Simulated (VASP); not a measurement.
# GaN: excitons from the Bethe-Salpeter equation

What does the electron-hole attraction do to the spectrum of GaN? The cell is of the wurtzite type, one of the forms listed for this formula. The start is a cell from a database of measured crystal structures.

Method: LDA; plane waves and PAW (Ga_d, N), in the first sound run; inputs show where later runs differ, in VASP 6.6.1.

The database entry behind the starting cell differs from later determinations by our own check (about 0.3 % short, ideal inner coordinate), so it need not match the best structure at ambient conditions.

### 1. The structure

The structure is hexagonal, space group P6_3mc (No. 186). The conventional cell has a = 3.180 Å, b = 3.180 Å, c = 5.166 Å, α = 90.00°, β = 90.00°, γ = 120.00°. Nearest to Ga lie 4 N at 1.94 to 1.95 Å. Nearest to N lie 4 Ga at 1.94 to 1.95 Å. Farther neighbours and most contacts between anions are not listed.

### 2. Relaxation

The atoms are relaxed first inside the given cell, which is kept (ISIF = 2), since band edges depend on the positions.

File INCAR:

```
SYSTEM = GaN
PREC = Accurate
ENCUT = 520
EDIFF = 1E-06
NELM = 100
ISMEAR = 0
SIGMA = 0.05
LREAL = .FALSE.
ALGO = Normal
GGA = CA
NBANDS = 24
LWAVE = .FALSE.
LCHARG = .FALSE.
KPAR = 8
IBRION = 2
NSW = 60
ISIF = 2
EDIFFG = -0.01
```

File POSCAR:

```
GaN
1.0
    3.1800000000      0.0000000000      0.0000000000
   -1.5900000000      2.7539607840      0.0000000000
    0.0000000000      0.0000000000      5.1660000000
Ga N
2 2
Direct
    0.6666666667      0.3333333333      0.5000000000
    0.3333333333      0.6666666667      0.0000000000
    0.6666666667      0.3333333333      0.8750000000
    0.3333333333      0.6666666667      0.3750000000
```

File KPOINTS:

```
Automatic mesh
0
Gamma
7 7 4
0 0 0
```

Potentials, in the order of the species: Ga_d and N (PBE family, release 64).

Launch:

```sh
$ mpirun -np 8 vasp_std
```

Output:

```text
[banner, memory and clock lines left out]
running    8 mpi-ranks, on    1 nodes
 distrk:  each k-point on    1 cores,    8 groups
 distr:  one band on    1 cores,    1 groups

 POSCAR found type information on POSCAR GaN
 POSCAR found :  2 types and       4 ions
|                                                                             |
|           W    W    AA    RRRRR   N    N  II  N    N   GGGG   !!!           |
|           W    W   A  A   R    R  NN   N  II  NN   N  G    G  !!!           |
|           W    W  A    A  R    R  N N  N  II  N N  N  G       !!!           |
|           W WW W  AAAAAA  RRRRR   N  N N  II  N  N N  G  GGG   !            |
|           WW  WW  A    A  R   R   N   NN  II  N   NN  G    G                |
|           W    W  A    A  R    R  N    N  II  N    N   GGGG   !!!           |
|                                                                             |
|     For optimal performance we recommend to set                             |
|       NCORE = 2 up to number-of-cores-per-socket                            |
|     NCORE specifies how many cores store one orbital (NPAR=cpu/NCORE).      |
|     This setting can greatly improve the performance of VASP for DFT.       |
|     The default, NCORE=1 might be grossly inefficient on modern             |
|     multi-core architectures or massively parallel machines. Do your        |
|     Unfortunately you need to use the default for GW and RPA                |
|     calculations (for HF NCORE is supported but not extensively tested      |
|     yet).                                                                   |
|                                                                             |

|                                                                             |
|               ----> ADVICE to this user running VASP <----                  |
|                                                                             |
|     You enforced a specific xc type in the INCAR file but a different       |
|     [... a line on the potential file left out ...]
|     I HOPE YOU KNOW WHAT YOU ARE DOING!                                     |
|                                                                             |

 LDA part: xc-table for (Slater(with rela. corr.)+CA(PZ))
 , standard interpolation
 POSCAR, INCAR and KPOINTS ok, starting setup
 FFT: planning ... GRIDC
 FFT: planning ... GRID_SOFT
 FFT: planning ... GRID
 WAVECAR not read
 entering main loop
       N       E                     dE             d eps       ncg     rms          rms(c)
DAV:   1     0.263940396871E+03    0.26394E+03   -0.18351E+04  1280   0.282E+03
DAV:   2    -0.547363945852E+00   -0.26449E+03   -0.25276E+03  1304   0.510E+02
DAV:   3    -0.309068410553E+02   -0.30359E+02   -0.30137E+02  1352   0.142E+02
DAV:   4    -0.318021178464E+02   -0.89528E+00   -0.89413E+00  1560   0.272E+01
DAV:   5    -0.318175515578E+02   -0.15434E-01   -0.15432E-01  1344   0.317E+00    0.104E+01
DAV:   6    -0.280098366551E+02    0.38077E+01   -0.11584E+01  2024   0.555E+01    0.306E+00
DAV:   7    -0.280654352543E+02   -0.55599E-01   -0.14721E+00  1184   0.925E+00    0.264E+00
DAV:   8    -0.280300359250E+02    0.35399E-01   -0.29345E-01  1976   0.632E+00    0.106E+00
DAV:   9    -0.280053231524E+02    0.24713E-01   -0.93876E-02  1888   0.488E+00    0.331E-01
DAV:  10    -0.280061226382E+02   -0.79949E-03   -0.60260E-03  1408   0.709E-01    0.855E-02
DAV:  11    -0.280059155538E+02    0.20708E-03   -0.12481E-03  1816   0.633E-01    0.370E-02
DAV:  12    -0.280059266531E+02   -0.11099E-04   -0.13532E-04  1264   0.848E-02    0.403E-02
DAV:  13    -0.280059248443E+02    0.18088E-05   -0.54670E-05  1792   0.656E-02    0.194E-02
DAV:  14    -0.280059241624E+02    0.68180E-06   -0.65956E-06  1232   0.199E-02
   1 F= -.28005924E+02 E0= -.28005924E+02  d E =-.280059E+02
 curvature:   0.00 expect dE= 0.000E+00 dE for cont linesearch  0.000E+00
 trial: gam= 0.00000 g(F)=  0.310E-02 g(S)=  0.000E+00 ort = 0.000E+00 (trialstep = 0.100E+01)
 search vector abs. value=  0.310E-02
 bond charge predicted
       N       E                     dE             d eps       ncg     rms          rms(c)
DAV:   1    -0.280056878513E+02    0.23699E-03   -0.59158E-01  1152   0.546E+00    0.885E-02
DAV:   2    -0.280072286956E+02   -0.15408E-02   -0.16468E-02  1384   0.114E+00    0.432E-02
DAV:   3    -0.280072211073E+02    0.75883E-05   -0.43344E-04  1488   0.194E-01    0.247E-02
DAV:   4    -0.280072035161E+02    0.17591E-04   -0.57815E-05  1544   0.879E-02    0.505E-03
DAV:   5    -0.280072051427E+02   -0.16266E-05   -0.17545E-05  1256   0.317E-02    0.456E-03
DAV:   6    -0.280072050374E+02    0.10532E-06   -0.22468E-07   760   0.826E-03
   2 F= -.28007205E+02 E0= -.28007205E+02  d E =-.128087E-02
 trial-energy change:   -0.001281  1 .order   -0.001301   -0.003101    0.000500
 step:   0.8571(harm=  0.8612)  dis= 0.00524  next Energy=   -28.007241 (dE=-0.132E-02)
 bond charge predicted
       N       E                     dE             d eps       ncg     rms          rms(c)
DAV:   1    -0.280072080506E+02   -0.29079E-05   -0.12022E-02  1152   0.778E-01    0.126E-02
DAV:   2    -0.280072406183E+02   -0.32568E-04   -0.34696E-04  1456   0.165E-01    0.606E-03
DAV:   3    -0.280072405927E+02    0.25589E-07   -0.99296E-06  1432   0.281E-02
   3 F= -.28007241E+02 E0= -.28007241E+02  d E =-.131643E-02
 curvature:  -0.43 expect dE=-0.271E-07 dE for cont linesearch -0.271E-07
 trial: gam=-0.00449 g(F)=  0.630E-07 g(S)=  0.000E+00 ort = 0.140E-04 (trialstep = 0.971E+00)
 search vector abs. value=  0.101E-09
 reached required accuracy - stopping structural energy minimisation
```

Elapsed: 5.8 s, on 8 MPI ranks of AMD EPYC 7R43, shared host; peak memory 1.1 GiB; 42 s of CPU time.

The logs omit lines about the potential files and the build; timing stands in the text.

OUTCAR, selected parts (step 2):

```text
ion  position               nearest neighbor table
   1  0.667  0.333  0.500-   3 1.94   4 1.95   4 1.95   4 1.95
   2  0.333  0.667  0.000-   4 1.94   3 1.95   3 1.95   3 1.95
   3  0.667  0.333  0.875-   1 1.94   2 1.95   2 1.95   2 1.95
   4  0.333  0.667  0.375-   2 1.94   1 1.95   1 1.95   1 1.95

  LATTYP: Found a hexagonal cell.
 ALAT       =     3.1800000000
 C/A-ratio  =     1.6245283019

 Subroutine GETGRP returns: Found 12 space group operations
 (whereof  6 operations were pure point group operations)

The static configuration has the point symmetry C_3v.
 The point group associated with its full space group is C_6v.

 Found     24 irreducible k-points:

   k-points           NKPTS =     24   k-points in BZ     NKDIM =     24   number of bands    NBANDS=     24

   dimension x,y,z NGX =    24 NGY =   24 NGZ =   40
   dimension x,y,z NGXF=    48 NGYF=   48 NGZF=   80

   ENCUT  =  520.0 eV  38.22 Ry    6.18 a.u.   5.91  5.91  9.61*2*pi/ulx,y,z

   NELECT =      36.0000    total number of electrons

 k-points in reciprocal lattice and weights: Automatic mesh
   0.00000000  0.00000000  0.00000000       0.005
   0.14285714  0.00000000  0.00000000       0.031
   0.28571429 -0.00000000  0.00000000       0.031
   0.42857143  0.00000000  0.00000000       0.031
   0.14285714  0.14285714  0.00000000       0.031
   0.28571429  0.14285714  0.00000000       0.061
   0.42857143  0.14285714  0.00000000       0.031
   0.28571429  0.28571429  0.00000000       0.031
   0.00000000  0.00000000  0.25000000       0.010
[...]
0.42857143  0.14285714  0.50000000       0.031
   0.28571429  0.28571429  0.50000000       0.031

 average (electrostatic) potential at core
       1 -63.0837       2 -63.0837       3 -62.0024       4 -62.0024

 E-fermi :   5.3728

 k-point     1 :       0.0000    0.0000    0.0000
  band No.  band energies     occupation
    ...
     14       4.0151      2.00000
     15       4.0151      2.00000
     16       5.0527      2.00000
     17       5.0823      2.00000
     18       5.0823      2.00000
     19       7.0756      0.00000
     20       9.2778      0.00000
     21      14.1884      0.00000
     22      14.8344      0.00000
     23      14.8344      0.00000
    ...

 k-point     2 :       0.1429    0.0000    0.0000
  band No.  band energies     occupation
    ...
     14       2.6750      2.00000
     15       3.6130      2.00000
     16       3.6992      2.00000
     17       4.8389      2.00000
     18       4.8974      2.00000
     19       8.2910      0.00000
     20      10.3204      0.00000
     21      13.3877      0.00000
     22      14.0149      0.00000
     23      15.3129      0.00000
    ...

 k-point     3 :       0.2857   -0.0000    0.0000
  band No.  band energies     occupation
    ...
     14       0.5229      2.00000
     15       1.7324      2.00000
     16       2.8565      2.00000
     17       4.1327      2.00000
     18       4.4575      2.00000
     19       9.6552      0.00000
     20      10.8604      0.00000
     21      12.0760      0.00000
     22      13.4310      0.00000
     23      15.2018      0.00000
    ...

  Total       -1.1743588     -1.1743588     -0.8936033      0.0000000      0.0000000     -0.0000000
  in kB      -41.5883907    -41.5883907    -31.6457986      0.0000000      0.0000000     -0.0000000
  external PRESSURE =     -38.2741934 kB  Pullay stress =       0.0000000 kB

  energy-cutoff  :      520.00
  volume of cell :       45.24
      direct lattice vectors                 reciprocal lattice vectors
     3.180000000  0.000000000  0.000000000     0.314465409  0.181556688  0.000000000
    -1.590000000  2.753960784  0.000000000     0.000000000  0.363113377  0.000000000
     0.000000000  0.000000000  5.166000000     0.000000000  0.000000000  0.193573364

 POSITION                                       TOTAL-FORCE (eV/Angst)
 -----------------------------------------------------------------------------------
      1.59000      0.91799      2.57776        -0.000000     -0.000000     -0.000571
     -0.00000      1.83597      5.16076         0.000000     -0.000000     -0.000571
      1.59000      0.91799      4.52549         0.000000      0.000000      0.000571
     -0.00000      1.83597      1.94249        -0.000000     -0.000000      0.000571
 -----------------------------------------------------------------------------------
    total drift:                               -0.000001     -0.000001     -0.002832

  FREE ENERGIE OF THE ION-ELECTRON SYSTEM (eV)
  ---------------------------------------------------
  free  energy   TOTEN  =       -28.0072405927 eV

  energy  without entropy=      -28.0072405927  energy(sigma->0) =      -28.00724059

 reached required accuracy - stopping structural energy minimisation

[... 3 further parts left out ...]
```

CONTCAR:

```
GaN
   1.00000000000000
     3.1800000000000002    0.0000000000000000    0.0000000000000000
    -1.5900000000000001    2.7539607840000002    0.0000000000000000
     0.0000000000000000    0.0000000000000000    5.1660000000000004
  Ga              N
     2     2
Direct
     0.6666666667000030    0.3333333332999970    0.4989852931762767
     0.3333333332999970    0.6666666667000030    0.9989852931762767
     0.6666666667000030    0.3333333332999970    0.8760147068237233
     0.3333333332999970    0.6666666667000030    0.3760147068237233
```

The PAW data sets were made with PBE, though LDA sets exist; this is a small mismatch. The run keeps the 12 symmetry operations of its start, so it cannot find a distortion of lower symmetry.

Relaxation path:

| step | energy less that of the first step (eV) | largest force (eV/Å) |
| --- | --- | --- |
| 1 | 0.0000 | 0.1268 |
| 2 | -0.0013 | 0.0204 |
| 3 | -0.0013 | 0.0006 |

Final coordinates:

```cif
data_structure
_symmetry_space_group_name_H-M 'P 1'
_symmetry_Int_Tables_number 1
_cell_length_a 3.1800
_cell_length_b 3.1800
_cell_length_c 5.1660
_cell_angle_alpha 90.000
_cell_angle_beta 90.000
_cell_angle_gamma 120.000
_cell_volume 45.24
loop_
_atom_site_label
_atom_site_type_symbol
_atom_site_fract_x
_atom_site_fract_y
_atom_site_fract_z
_atom_site_occupancy
Ga1 Ga 0.66667 0.33333 0.49899 1
Ga2 Ga 0.33333 0.66667 0.99899 1
N3 N 0.66667 0.33333 0.87601 1
N4 N 0.33333 0.66667 0.37601 1
```

This step gave:

```yaml
free_energy_toten: -28.01 eV
fermi_energy: 5.373 eV
pressure: -3.827 GPa
```

At LDA, with these data sets, the largest force is down to 5.7e-4 eV/Å.

(Continued in part 2 of 4.)

[Lines on the potential files, build, host, timing and source positions are cut from VASP's logs without a mark.]

[Logs are printed without paths, hosts, clocks, repeated set-up lines and the standing remarks that a program may print on its own settings, such as how far it seeks lower states.]

[Hosts, paths, dates, database ids (printed as entryN), source tags and the programs' standing remarks are cut or masked in the printed files.]

[Pressures printed for these runs are not shown converged in the cutoff: they can be off by several GPa and have the wrong sign.]

[In band tables of VASP the shares of atoms and orbitals are scaled to a sum of 1 inside the atoms' spheres.]
